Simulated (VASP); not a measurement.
Consider the following.

```
ErN
1.0
    0.00000     2.42181     2.42181
    2.42181     0.00000     2.42181
    2.42181     2.42181     0.00000
Er N
1 1
Direct
  0.00000   0.00000   0.00000
  0.50000   0.50000   0.50000
```

Method: PBE GGA, VASP's PBE PAW potentials (set 64) (plane waves; VASP). Settings: 500 eV cut-off, Gaussian smearing of 0.050 eV, potentials Er_3 N.

The 4f electrons are frozen in the core of the lanthanide potential, so 4f levels, which can set the real gap, and their magnetism are missing.

Question: Give the energies of bands 5 to 10 at the high-symmetry points, in eV from the valence-band maximum.

Answer: 
| band | Γ | X | U | L | W |
|---|---|---|---|---|---|
| 5 | 0.00 | -1.64 | -2.44 | -4.56 | -2.38 |
| 6 | 0.00 | -0.43 | -1.73 | -2.38 | -1.67 |
| 7 | 0.00 | -0.43 | -1.40 | -2.38 | -1.67 |
| 8 | 3.30 | 0.12 | 2.53 | 6.00 | 4.21 |
| 9 | 3.30 | 7.52 | 6.67 | 6.91 | 4.21 |
| 10 | 3.30 | 7.73 | 7.72 | 6.91 | 8.01 |

The gap is indirect, 0.12 eV, from the valence maximum at Γ to the conduction minimum at X.

The structure comes from a computed database's ErN entry (Fm-3m); how it stands against other phases isn't given here. It was relaxed first.
